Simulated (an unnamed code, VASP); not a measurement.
# TeWSe: VASP beside the unnamed code, part 2 of 2

Aim: how closely do two programs agree when they are given the same cell, functional and k mesh? The cell is taken from a series of runs on this material, whose earlier steps may have relaxed, scaled, displaced or heated it; both programs get it as it stands.

VASP 6.6.1 and the unnamed code.

So far: Starting point; VASP: zone-centre phonons, PBEsol.

## (3) the unnamed code: zone-centre phonons, PBEsol

Level of this step: the unnamed code beside VASP: Kohn-Sham DFT, plane waves, PBEsol (unnamed code).

The unnamed code runs on its PAW soft_1 files.

The same cell, functional and mesh now go to the unnamed code, which takes its cutoff from its data sets.

File input.yaml:

```yaml
crystal:
  lattice:
    - [3.279890137, 0.0, 0.0]
    - [-1.6399450685, 2.8404681803, 0.0]
    - [0.0, 0.0, 30.4]
  atoms:
    - { symbol: W, position: [0.3333333333, 0.6666666667, 0.3306500606] }
    - { symbol: Se, position: [0.6666666667, 0.3333333333, 0.3851883982] }
    - { symbol: Te, position: [0.6666666667, 0.3333333333, 0.2677141727] }
  periodic: [true, true, false]
kpoints:
  mp_grid: { grid: [9, 9, 1] }
hamiltonian:
  xc: pbesol
  pseudopotentials: { kind: paw, paw: { folder: soft_1 }, xc_functional: pbe }
scf:
  occupations: { method: fixed }
output:
  eigenvalues: true
phonons:
  method: dfpt
```

Run with:

```
> dft run input.yaml --threads 4 --pin off --max-ram 16384MiB --backend cpu --events-out ev --progress --plain --runs-dir out
```

Numbers of over 12 decimals in the logs are rounded to 6 here.

The program printed:

```text
Engine: dft, aarch64-unknown-linux-gnu
Pseudopotentials: kind: paw
Pseudopotential: W, paw, valence charge 14, recommended cutoff 420 eV (normal), soft_1/W.paw
Pseudopotential: Se, paw, valence charge 16, recommended cutoff 420 eV (normal), soft_1/Se.paw
Pseudopotential: Te, paw, valence charge 16, recommended cutoff 420 eV (normal), soft_1/Te.paw
Functional definition: PBEsol
  exchange = pbesol_x
  correlation = pbesol_c
Crystal: 3 atoms, lattice volume = 283.219 Å³
Basis set: ecut = 420 eV, 5681 PW (Γ), exchange–correlation on 48×48×432 points (8 copies of the dense FFT grid, shifted against one another)
Bands: 28, of which v1, the nominal top of the filled ones, is band 23 counted from 1 (22 counted from 0)
Symmetry: 6 space group operations
k-points: 25 of 81 (irreducible under 2 space group operations, time reversal used)
Non-local potential: W, projectors of the file, l = 0: 3, l = 1: 2, l = 2: 2, l = 3: 1
Non-local potential: Se, projectors of the file, l = 0: 2, l = 1: 2, l = 2: 3, l = 3: 1
Non-local potential: Te, projectors of the file, l = 0: 2, l = 1: 2, l = 2: 2, l = 3: 1
PAW form: soft (Blöchl's): semilocal exchange-correlation on the pseudo side does not see the compensation charge
PAW frozen core: W, regenerated for the run's functional, and the local potential with it (the file was generated under x = pbe(κ = 0.804, μ = 0.219515), c = pbe(β = 0.066725))
PAW frozen core: Se, regenerated for the run's functional, and the local potential with it (the file was generated under x = pbe(κ = 0.804, μ = 0.219515), c = pbe(β = 0.066725))
PAW frozen core: Te, regenerated for the run's functional, and the local potential with it (the file was generated under x = pbe(κ = 0.804, μ = 0.219515), c = pbe(β = 0.066725))
PAW one-centre angular grid: W, 590 points (default); XC on 64 Gauss nodes
PAW one-centre angular grid: Se, 590 points (default); XC on 64 Gauss nodes
PAW one-centre angular grid: Te, 590 points (default); XC on 64 Gauss nodes
Initial density: superposition of atomic densities (neutral atoms: chi_scale 0, normalization atom)
Initial wavefunctions: pseudopotential atomic-orbital guess
Functional: x = pbesol(κ = 0.804, μ = 0.123457), c = pbesol(β = 0.046)
SCF iter   1: F=—  HF=-22584.749664 eV  |F-HF|=—  |Δ(HF+E_count)|=         —  Δρ=1.57e-2  dr2=3.41e0  ethr=3.10e-3  ⟨swp⟩=7.6  Hψ=3617  notcnv=0  defer=71
preconditioner: auto → Resta (q_TF=auto, 2.015 Å⁻¹)  ε∞=2.2  [insulator: Δε(μ)=1.665 eV  Ē_g=8.673 eV  n_scr=18 (ndim 8)  ℏωp=9.4 eV  f_vac=0.747  ε∞_Penn≈2.2  vacuum switching on, ρ_ref=5.5e-3 e/Å³]
SCF iter   2: F=—  HF=-22584.842556 eV  |F-HF|=—  |Δ(HF+E_count)|=   9.29e-2  Δρ=1.73e-2  dr2=6.96e0  ethr=3.10e-3  ⟨swp⟩=6.4  Hψ=1947  notcnv=0  defer=72
SCF iter   3: F=—  HF=-22584.246325 eV  |F-HF|=—  |Δ(HF+E_count)|=   5.96e-1  Δρ=7.55e-3  dr2=3.37e-1  ethr=3.10e-3  ⟨swp⟩=4.4  Hψ=1505  notcnv=0  defer=72
SCF iter   4: F=—  HF=-22584.221260 eV  |F-HF|=—  |Δ(HF+E_count)|=   2.51e-2  Δρ=4.05e-3  dr2=2.01e-1  ethr=7.32e-4  ⟨swp⟩=4.1  Hψ=1344  notcnv=0  defer=75
SCF iter   5: F=—  HF=-22584.198559 eV  |F-HF|=—  |Δ(HF+E_count)|=   2.27e-2  Δρ=1.53e-3  dr2=5.38e-3  ethr=4.38e-4  ⟨swp⟩=3.2  Hψ=1084  notcnv=0  defer=73
SCF iter   6: F=—  HF=-22584.198233 eV  |F-HF|=—  |Δ(HF+E_count)|=   3.27e-4  Δρ=5.09e-4  dr2=2.02e-3  ethr=1.17e-5  ⟨swp⟩=4.9  Hψ=1783  notcnv=0  defer=75
SCF iter   7: F=—  HF=-22584.198227 eV  |F-HF|=—  |Δ(HF+E_count)|=   5.29e-6  Δρ=1.54e-4  dr2=5.71e-5  ethr=4.40e-6  ⟨swp⟩=2.8  Hψ=958  notcnv=0  defer=75
SCF iter   8: F=—  HF=-22584.198261 eV  |F-HF|=—  |Δ(HF+E_count)|=   3.39e-5  Δρ=4.17e-5  dr2=1.48e-5  ethr=1.24e-7  ⟨swp⟩=4.5  Hψ=1600  notcnv=0  defer=74
SCF iter   9: F=—  HF=-22584.198269 eV  |F-HF|=—  |Δ(HF+E_count)|=   7.43e-6  Δρ=7.99e-6  dr2=4.49e-7  ethr=3.21e-8  ⟨swp⟩=3.0  Hψ=1059  notcnv=0  defer=74
SCF iter  10: F=—  HF=-22584.198256 eV  |F-HF|=—  |Δ(HF+E_count)|=   1.24e-5  Δρ=2.43e-6  dr2=2.39e-8  ethr=9.76e-10  ⟨swp⟩=3.9  Hψ=1595  notcnv=0  defer=74
SCF iter  11: F=—  HF=-22584.198256 eV  |F-HF|=—  |Δ(HF+E_count)|=   2.02e-8  Δρ=6.93e-7  dr2=8.41e-9  ethr=5.19e-11  ⟨swp⟩=3.2  Hψ=1469  notcnv=0  defer=72
SCF iter  12: F=—  HF=-22584.198256 eV  |F-HF|=—  |Δ(HF+E_count)|=   1.74e-9  Δρ=3.01e-7  dr2=1.75e-9  ethr=1.83e-11  ⟨swp⟩=3.0  Hψ=1382  notcnv=0  defer=72
SCF iter  13: F=—  HF=-22584.198256 eV  |F-HF|=—  |Δ(HF+E_count)|=   1.34e-9  Δρ=1.13e-7  dr2=1.29e-10  ethr=3.81e-12  ⟨swp⟩=3.0  Hψ=974  notcnv=0  defer=71
SCF iter  14: F=—  HF=-22584.198256 eV  |F-HF|=—  |Δ(HF+E_count)|=  3.13e-10  Δρ=1.26e-7  dr2=1.87e-10  ethr=1.00e-12  ⟨swp⟩=28.7  Hψ=7638  notcnv=0
SCF iter  15: F=-22584.198256 eV  HF=-22584.198256 eV  |F-HF|=7.28e-12  |Δ(HF+E_count)|=  2.91e-11  Δρ=1.66e-8  dr2=3.75e-12  ethr=1.00e-12  ⟨swp⟩=8.8  Hψ=4084  notcnv=0
SCF 1 converged in 15 iterations: F = -22584.198256 eV  dr2 = 3.75e-12
  greatest PAW one-centre occupation: 1.000 electrons in one spin orbital (limit 2), on the Se atom at site 1 (counted from 0), in its partial waves of l = 2
DFPT response loops at Γ: preconditioner auto → none (the input reference at scf.mixing.eps_inf says where Resta's filter doesn't serve); β = 0.50; Broyden in place of MSR1
SCF converged after 15 iterations
Free energy (F): -22584.198256 eV
Harris-Foulkes:  -22584.198256 eV  (|F-HF|=7.28e-12)
Internal energy: -22584.198256 eV  (E = F + TS)
E sigma→0 (E₀):  -22584.198256 eV
Fermi energy:    -4.920558 eV
--- Per-component energies (eV) ---
  E_band       = -1529.745809
  E_kinetic    = 710.534449
  E_local      = -123578.120632  (includes V_loc(G=0)·N_el)
  E_nonlocal   = -305.731554
  E_hartree    = 61410.568616
  E_xc         = -473.842938
  E_vxc        = -425.838515  (∫ρ·V_xc dr)
  E_paw        = -15132.344434  (= ΣΔE_a)
  E_vpaw       = -751.726926  (= ΣTr[D̂ρ^β])
  E_aug_tail   = -0.000148  (compensation charges beyond the density's cutoff)
  E_ewald      = 54783.133263
  E_core_change = 1.605121  (= ΣΔE_core)
  E_smearing   = -0.000000  (= −TS)
  E_closure    = -0.000000  (closes the sum)
  Σ components = -22584.198256   (vs F -22584.198256, Δ=0.00e0)
--- Band table (eV; the first three rows and the last of 25) ---
  k-point 0: bands = [... 19 lower, -6.8295, -5.5056, -5.3955, -5.3955, -1.6397 (-1.6397°), -1.6397 (-1.6397°), -1.0035, -0.6278, ... 1 higher]
  k-point 1: bands = [... 19 lower, -6.7148, -5.8248, -5.6191, -5.3668, -2.2017, -1.6912 (-1.6912°), -1.6271 (-1.6271°), -0.7824, ... 1 higher]
  k-point 2: bands = [... 19 lower, -6.7581, -6.5093, -5.7110, -5.6923, -3.1314, -2.0538, -2.0488, -0.6320, ... 1 higher]
  k-point 24: bands = [... 19 lower, -8.3117, -7.5634, -6.5541, -5.3025, -3.3812, -2.1426, -1.9839, -0.5524, ... 1 higher]
  ° read free of the cell's end (the report's vacuum.weakly_bound_levels)
--- Phonons (Γ-DFPT): 6 representative perturbations + reference, on 25 of 81 k-points (Σ response iterations 24) ---
  k mesh reduced under 2 symmetry operations, with k and −k counted as one. Each operation leaves every solved perturbation unchanged. A smaller set is not used because it would not reduce the number of displacements times k-points to solve
  ASR residual: 5.163e-5 → 0.000e0 eV/Å²; symmetrization residual: 3.128e-5 eV/Å²
  ASR residual per site (eV/Å²): 3.38e-5 2.59e-5 5.16e-5
  Γ frequencies (cm⁻¹): 0.00 0.00 0.00 139.83 139.83 203.06 229.61 229.61 290.29
  non-analytic LO–TO correction: not included (Born effective charges unavailable; polar crystals: no LO–TO splitting at Γ)
```

Run time: 45 s. Hardware: 4 threads of Arm Neoverse V1, shared host; peak memory 1.2 GiB.

The column dr2 measures how far the density is from self-consistency, as an energy; F and HF (Harris–Foulkes) agree once it is small.

## (4) Side by side

Known differences besides the potentials themselves: fixed occupations in the unnamed code, narrow Gaussian smearing in VASP; the unnamed code cuts the interaction across the vacuum, VASP repeats the sheet with a dipole correction; the data sets differ in valence electrons: 46 a cell in the unnamed code, 18 in VASP; the data sets hold 46 valence electrons in the unnamed code (PAW soft_1 files) and 18 in VASP; the cutoff is 420 eV in the unnamed code and 600 eV in VASP; the unnamed code makes its cores anew for this functional, VASP keeps those of its PBE data sets. Total energies have different zeros and are not compared.

Compared:

```
                  quantity  unnamed  VASP  difference
optical mode 1 to 2 (cm⁻¹)   139.8  139.8     +0.00 %
     optical mode 3 (cm⁻¹)   203.1  204.3     -0.61 %
optical mode 4 to 5 (cm⁻¹)   229.6  230.0     -0.17 %
     optical mode 6 (cm⁻¹)   290.3  291.0     -0.25 %
```

Modes are paired by rising frequency and degeneracy, not by their patterns, so a pair may still set unlike modes beside each other.

## (5) Summary of results

```json
{"r.m.s. difference of the optical zone-centre modes, each program's sorted by frequency (zone-centre phonons, PBEsol)": "0.63 cm⁻¹", "difference in optical mode 3 (zone-centre phonons, PBEsol)": "-0.6 %"}
```

**Reading.** The r.m.s. difference of the optical zone-centre modes, each program's sorted by frequency is 0.63 cm⁻¹ (zone-centre phonons, PBEsol). Among the rows given in per cent, the largest difference of the zone-centre phonons, PBEsol pair is in optical mode 3, -0.6 %. How closely two codes agree says nothing of how well the functional describes the real material.

[Lines on the potential files, build, host, timing and source positions are cut from VASP's logs without a mark.]

[Logs are printed without paths, hosts, clocks, repeated set-up lines and the standing remarks that a program may print on its own settings, such as how far it seeks lower states.]

[Hosts, paths, dates, database ids (printed as entryN), source tags and the programs' standing remarks are cut or masked in the printed files.]
